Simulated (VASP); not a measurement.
## What spin-orbit coupling changes in GaN

What does spin-orbit coupling change in GaN, and what does it cost? All runs use r2SCAN. Left out of this account: 1 further run (fields: a reference on another mesh). The start is a computed cell from the Materials Project.

Method: r2SCAN; plane waves and PAW (Ga_d, N), in the first sound run; inputs show where later runs differ, in VASP 6.6.1.

## 1. Set-up

The structure is cubic, space group F-43m (No. 216). The conventional cell has a = 4.507 Å, b = 4.507 Å, c = 4.507 Å, α = 90.00°, β = 90.00°, γ = 90.00°. Ga has 4 N at 1.95 Å nearest. Nearest to N lie 4 Ga at 1.95 Å. Farther neighbours and most contacts between anions are not listed.

As a file:

```xyz
2
Lattice="0.0000 2.2535 2.2535 2.2535 0.0000 2.2535 2.2535 2.2535 0.0000" Properties=species:S:1:pos:R:3 pbc="T T T"
Ga    0.0000    0.0000    0.0000
N     3.3803    3.3803    3.3803
```

## 2. Bands along the symmetry lines (r2SCAN)

The mesh alone shows little of the dispersion and can miss band extrema, so KPOINTS_OPT adds a path through the symmetry points after the self-consistent cycle. r2SCAN adds the kinetic-energy density, costs more than a GGA and is run with LASPH.

INCAR

```
SYSTEM = GaN
PREC = Accurate
ENCUT = 520
EDIFF = 1E-06
NELM = 100
ISMEAR = -1
SIGMA = 0.05
LREAL = .FALSE.
ALGO = Normal
METAGGA = R2SCAN
LASPH = .TRUE.
NBANDS = 21
LORBIT = 11
LWAVE = .FALSE.
LCHARG = .FALSE.
KPAR = 2
```

POSCAR

```
GaN
1.0
    0.0000000000      2.2535006075      2.2535006075
    2.2535006075      0.0000000000      2.2535006075
    2.2535006075      2.2535006075      0.0000000000
Ga N
1 1
Direct
    0.0000000000      0.0000000000      0.0000000000
    0.7500000000      0.7500000000      0.7500000000
```

KPOINTS

```
Automatic mesh
0
Gamma
8 8 8
0 0 0
```

KPOINTS_OPT

```
Line mode
16
Line-mode
Reciprocal
  0.00000000   0.00000000   0.00000000 GAMMA
  0.50000000   0.00000000   0.50000000 X

  0.50000000   0.00000000   0.50000000 X
  0.50000000   0.25000000   0.75000000 W

  0.50000000   0.25000000   0.75000000 W
  0.37500000   0.37500000   0.75000000 K

  0.37500000   0.37500000   0.75000000 K
  0.00000000   0.00000000   0.00000000 GAMMA

  0.00000000   0.00000000   0.00000000 GAMMA
  0.50000000   0.50000000   0.50000000 L

  0.50000000   0.50000000   0.50000000 L
  0.62500000   0.25000000   0.62500000 U

  0.62500000   0.25000000   0.62500000 U
  0.50000000   0.25000000   0.75000000 W

  0.50000000   0.25000000   0.75000000 W
  0.50000000   0.50000000   0.50000000 L

  0.50000000   0.50000000   0.50000000 L
  0.37500000   0.37500000   0.75000000 K

  0.62500000   0.25000000   0.62500000 U
  0.50000000   0.00000000   0.50000000 X
```

Potentials, in the order of the species: Ga_d and N (PBE family, release 64).

The run is started by

```
> mpirun -np 2 vasp_std
```

Output:

```text
[banner, memory and clock lines left out]
running    2 mpi-ranks, on    1 nodes
 distrk:  each k-point on    1 cores,    2 groups
 distr:  one band on    1 cores,    1 groups

 POSCAR found type information on POSCAR GaN
 POSCAR found :  2 types and       2 ions
|                                                                             |
|               ----> ADVICE to this user running VASP <----                  |
|                                                                             |
|     You enforced a specific xc type in the INCAR file but a different       |
|     [... a line on the potential file left out ...]
|     I HOPE YOU KNOW WHAT YOU ARE DOING!                                     |
|                                                                             |

 LDA part: xc-table for (None), standard interpolation
 POSCAR, INCAR and KPOINTS ok, starting setup
 FFT: planning ... GRIDC
 FFT: planning ... GRID_SOFT
 FFT: planning ... GRID
 WAVECAR not read
 entering main loop
       N       E                     dE             d eps       ncg     rms          rms(c)
DAV:   1     0.986804728956E+02    0.98680E+02   -0.87243E+03  1464   0.160E+03
DAV:   2    -0.164343587563E+02   -0.11511E+03   -0.10452E+03  1271   0.356E+02
DAV:   3    -0.266659262043E+02   -0.10232E+02   -0.10123E+02  1374   0.737E+01
DAV:   4    -0.268113267426E+02   -0.14540E+00   -0.14534E+00  1396   0.950E+00
DAV:   5    -0.268125041700E+02   -0.11774E-02   -0.11774E-02  1450   0.830E-01    0.718E+00
DAV:   6    -0.218080286549E+02    0.50045E+01   -0.23156E+00  1821   0.311E+01    0.246E+00
DAV:   7    -0.218876285332E+02   -0.79600E-01   -0.40865E-01  1328   0.551E+00    0.174E+00
DAV:   8    -0.218978382574E+02   -0.10210E-01   -0.28795E-02  1526   0.352E+00    0.239E-01
DAV:   9    -0.218964079390E+02    0.14303E-02   -0.99539E-03  1656   0.212E+00    0.135E-01
DAV:  10    -0.218964996022E+02   -0.91663E-04   -0.69681E-04  1453   0.185E-01    0.138E-01
DAV:  11    -0.218965074826E+02   -0.78804E-05   -0.27514E-05  1767   0.896E-02    0.152E-01
DAV:  12    -0.218966310327E+02   -0.12355E-03   -0.47021E-03  1489   0.899E-01    0.336E-01
DAV:  13    -0.218965961624E+02    0.34870E-04   -0.10816E-03  1384   0.529E-01    0.150E-01
DAV:  14    -0.218965380078E+02    0.58155E-04   -0.23068E-04  1422   0.166E-01    0.708E-02
DAV:  15    -0.218965391597E+02   -0.11520E-05   -0.86211E-05  1518   0.853E-02    0.325E-02
DAV:  16    -0.218965412693E+02   -0.21096E-05   -0.16594E-05  1753   0.537E-02    0.803E-03
DAV:  17    -0.218965413686E+02   -0.99340E-07   -0.33849E-06  1501   0.155E-02
   1 F= -.21896541E+02 E0= -.21896541E+02  d E =-.451702E-10
 Start KPOINTS_OPT (optional k-point list driver)
k-point batch [1-29\160]
       N       E                     dE             ncg
DAV:   1     0.718213230828E+03   -0.16966E+05     1470
DAV:   2    -0.243230547053E+04   -0.31505E+04     1271
DAV:   3    -0.269667387641E+04   -0.26437E+03     1444
DAV:   4    -0.270008291688E+04   -0.34090E+01     1396
DAV:   5    -0.270010925301E+04   -0.26336E-01     1418
DAV:   6    -0.270010984176E+04   -0.58875E-03     1438
DAV:   7    -0.270010986131E+04   -0.19550E-04     1516
DAV:   8    -0.270010986181E+04   -0.50188E-06     1128
[...]
k-point batch [146-160\160]
       N       E                     dE             ncg
DAV:   1     0.115822305725E+05   -0.12222E+05      781
DAV:   2     0.987732845761E+04   -0.17049E+04      643
DAV:   3     0.973039954898E+04   -0.14693E+03      756
DAV:   4     0.972838459335E+04   -0.20150E+01      745
DAV:   5     0.972836688393E+04   -0.17709E-01      731
DAV:   6     0.972836639337E+04   -0.49056E-03      824
DAV:   7     0.972836637848E+04   -0.14886E-04      721
DAV:   8     0.972836637798E+04   -0.50186E-06      614
```

It took 43 s on 2 MPI ranks of Intel Xeon Platinum 8488C (Sapphire Rapids), shared host; peak memory 0.29 GiB.

Lines that name or quote the potential files are left out of all logs, and their timing lines are given in words.

From OUTCAR (step 2):

```text
ion  position               nearest neighbor table
   1  0.000  0.000  0.000-   2 1.95   2 1.95   2 1.95   2 1.95
   2  0.750  0.750  0.750-   1 1.95   1 1.95   1 1.95   1 1.95

  LATTYP: Found a face centered cubic cell.
 ALAT       =     4.5070012150

 Subroutine GETGRP returns: Found 24 space group operations
 (whereof 24 operations were pure point group operations)

The static configuration has the point symmetry T_d .

 Found     29 irreducible k-points:

   k-points           NKPTS =     29   k-points in BZ     NKDIM =     29   number of bands    NBANDS=     21

   dimension x,y,z NGX =    24 NGY =   24 NGZ =   24
   dimension x,y,z NGXF=    48 NGYF=   48 NGZF=   48

   ENCUT  =  520.0 eV  38.22 Ry    6.18 a.u.   5.93  5.93  5.93*2*pi/ulx,y,z

   NELECT =      18.0000    total number of electrons

 k-points in reciprocal lattice and weights: Automatic mesh
   0.00000000  0.00000000  0.00000000       0.002
   0.12500000  0.00000000  0.00000000       0.016
   0.25000000  0.00000000  0.00000000       0.016
   0.37500000  0.00000000  0.00000000       0.016
   0.50000000  0.00000000  0.00000000       0.008
   0.12500000  0.12500000  0.00000000       0.012
   0.25000000  0.12500000  0.00000000       0.047
   0.37500000  0.12500000  0.00000000       0.047
   0.50000000  0.12500000  0.00000000       0.047
[...]
-0.37500000  0.50000000  0.12500000       0.023
  -0.25000000  0.50000000  0.25000000       0.012

 average (electrostatic) potential at core
       1 -68.3116       2 -64.9836

 E-fermi :   6.0007

 k-point     1 :       0.0000    0.0000    0.0000
  band No.  band energies     occupation
    ...
      5      -8.4637      2.00000
      6      -8.4637      2.00000
      7       5.0169      2.00000
      8       5.0169      2.00000
      9       5.0169      2.00000
     10       7.1360      0.00000
     11      16.0200      0.00000
     12      16.0202      0.00000
     13      16.0202      0.00000
     14      23.5706      0.00000
    ...

 k-point     2 :       0.1250    0.0000    0.0000
  band No.  band energies     occupation
    ...
      5      -8.4651      2.00000
      6      -8.4651      2.00000
      7       3.4845      2.00000
      8       4.8507      2.00000
      9       4.8507      2.00000
     10       8.2935      0.00000
     11      15.3090      0.00000
     12      16.2671      0.00000
     13      16.2672      0.00000
     14      23.0176      0.00000
    ...

 k-point     3 :       0.2500    0.0000    0.0000
  band No.  band energies     occupation
    ...
      5      -8.4589      2.00000
      6      -8.4551      2.00000
      7       1.0846      2.00000
      8       4.4821      2.00000
      9       4.4821      2.00000
     10       9.5568      0.00000
     11      14.4880      0.00000
     12      16.4775      0.00000
     13      16.4775      0.00000
     14      21.8375      0.00000
    ...

  Total       -0.0127576     -0.0127576     -0.0127576      0.0000000      0.0000000     -0.0000000
  in kB       -0.8930495     -0.8930495     -0.8930495      0.0000000      0.0000000     -0.0000000
  external PRESSURE =      -0.8930495 kB  Pullay stress =       0.0000000 kB

  energy-cutoff  :      520.00
  volume of cell :       22.89
      direct lattice vectors                 reciprocal lattice vectors
     0.000000000  2.253500607  2.253500607    -0.221877020  0.221877020  0.221877020
     2.253500607  0.000000000  2.253500607     0.221877020 -0.221877020  0.221877020
     2.253500607  2.253500607  0.000000000     0.221877020  0.221877020 -0.221877020

 POSITION                                       TOTAL-FORCE (eV/Angst)
 -----------------------------------------------------------------------------------
      0.00000      0.00000      0.00000        -0.000000     -0.000000     -0.000000
      3.38025      3.38025      3.38025         0.000000      0.000000      0.000000
 -----------------------------------------------------------------------------------
    total drift:                               -0.000009     -0.000009     -0.000009

  FREE ENERGIE OF THE ION-ELECTRON SYSTEM (eV)
  ---------------------------------------------------
  free  energy   TOTEN  =       -21.8965413686 eV

  energy  without entropy=      -21.8965413686  energy(sigma->0) =      -21.89654137

 total charge
# of ion       s       p       d       tot
------------------------------------------
    1        0.757   0.878  10.189  11.824
    2        1.232   2.540   0.000   3.772
--------------------------------------------------
tot          1.989   3.418  10.189  15.596

[... 3 further parts left out ...]
```

Spin-orbit coupling is off here; it would split degenerate levels. The PAW data sets were made with PBE, which is usual practice but a small mismatch for other functionals.

This step gave:

```
electronic steps                  : 17
electrons                         : 18
bands                             : 21
irreducible k points              : 29
symmetry operations               : 24
free energy (TOTEN)               : -21.90 eV
Fermi energy                      : 6.001 eV
pressure                          : -0.08930 GPa
metallic                          : no
least gap on mesh and path        : 2.119 eV
least direct gap on mesh and path : 2.119 eV
valence top at k                  : 0, 0, 0
conduction bottom at k            : 0, 0, 0
least direct gap at k             : 0, 0, 0
```

The electronic bands at the labelled points (eV, zero at the valence-band top; v1 is the highest filled band, c1 the lowest empty one):

| point | v3 | v2 | v1 | c1 | c2 |
| --- | --- | --- | --- | --- | --- |
| Γ | 0.00 | 0.00 | 0.00 | 2.12 | 11.00 |
| 0.47 of the way | -3.23 | -1.39 | -1.39 | 4.99 | 8.18 |
| X | -6.22 | -2.78 | -2.78 | 3.77 | 7.24 |
| 0.53 of the way | -6.00 | -3.32 | -3.32 | 5.16 | 8.19 |
| W | -5.77 | -3.79 | -3.70 | 6.72 | 9.10 |
| 0.47 of the way | -5.86 | -4.17 | -2.91 | 6.19 | 8.75 |
| K | -5.94 | -4.34 | -2.24 | 5.46 | 8.52 |
| 0.47 of the way | -4.55 | -2.40 | -0.64 | 6.01 | 9.01 |
| Γ | 0.00 | 0.00 | 0.00 | 2.12 | 11.00 |
| 0.47 of the way | -3.61 | -0.48 | -0.48 | 4.41 | 9.54 |
| L | -7.16 | -1.00 | -1.00 | 5.16 | 9.44 |
| 0.47 of the way | -6.73 | -2.61 | -1.44 | 6.51 | 8.06 |
| U | -5.94 | -4.34 | -2.24 | 5.46 | 8.52 |
| 0.53 of the way | -5.86 | -4.17 | -2.91 | 6.19 | 8.75 |
| W | -5.77 | -3.79 | -3.70 | 6.72 | 9.10 |
| 0.47 of the way | -6.44 | -3.23 | -1.92 | 7.33 | 7.53 |
| L | -7.16 | -1.00 | -1.00 | 5.16 | 9.44 |
| 0.53 of the way | -6.60 | -2.95 | -1.55 | 6.60 | 8.01 |
| K | -5.94 | -4.34 | -2.24 | 5.46 | 8.52 |
| jump to U | -5.94 | -4.34 | -2.24 | 5.46 | 8.52 |
| 0.53 of the way | -6.13 | -3.35 | -2.66 | 4.30 | 7.66 |
| X | -6.22 | -2.78 | -2.78 | 3.77 | 7.24 |

Of the projections kept (Ga, N), the largest for each band there; the rest of the weight can lie on other orbitals:

| point | v3 | v2 | v1 | c1 | c2 |
| --- | --- | --- | --- | --- | --- |
| Γ | N 0.77 | N 0.77 | N 0.77 | N 0.56 | Ga 0.99 |
| X | Ga 0.61 | N 0.66 | N 0.66 | Ga 0.83 | Ga 0.84 |
| W | Ga 0.59 | N 0.61 | N 0.59 | N 0.52 | Ga 0.52 |
| K | Ga 0.59 | N 0.58 | N 0.68 | Ga 0.76 | Ga 0.53 |
| Γ | N 0.77 | N 0.77 | N 0.77 | N 0.56 | Ga 0.99 |
| L | Ga 0.57 | N 0.73 | N 0.73 | Ga 0.71 | N 0.76 |

The electronic bands as a text plot (rows in eV, shown from -7.2 to 7.2 only):

```
    6.9 |        +    +     +                     ++++
    6.3 |            + +  +                 ++   +    +   +++
    5.7 |           +   ++   +             +  +++      + +   +
    5.1 |    ++               +        ++++             +     +
    4.5 |   +  +   +           +      +                        +
    3.9 |  +    +++                  +                          +
    3.3 | +                     +   +
    2.7 |                          +
    2.1 |+                       ++
    1.5 |
    0.9 |
    0.3 |
   -0.3 |***                  ********
   -0.9 | * *               ** *   *  ******           ***
   -1.5 |  * *             *  * *   *      **        *** ***
   -2.1 |     *         ***                  ***      *   * **
   -2.7 |   *  ****    *     * *            *   *   **     *  ***
   -3.3 |          ** *     * *      *           * *           *
   -3.9 |    *       **    *                 *   ****       * *
   -4.5 |     *        ****  *        *       ***            *
   -5.1 |      *
   -5.7 |       *   *********          *       *****         *
   -6.3 |        ***                    *    **     *       * ***
   -6.9 |                                ****        *******
         Γ       X    W  K        Γ      L     U  W     L   K|U X
```

The gap is 2.12 eV, direct at Γ.

(Part 1 of 3 ends here.)

[Lines on the potential files, build, host, timing and source positions are cut from VASP's logs without a mark.]

[Logs are printed without paths, hosts, clocks, repeated set-up lines and the standing remarks that a program may print on its own settings, such as how far it seeks lower states.]

[Hosts, paths, dates, database ids (printed as entryN), source tags and the programs' standing remarks are cut or masked in the printed files.]

[A measured line is paired with the nearest computed mode of its activity, which favours agreement.]

[In band tables of VASP the shares of atoms and orbitals are scaled to a sum of 1 inside the atoms' spheres.]
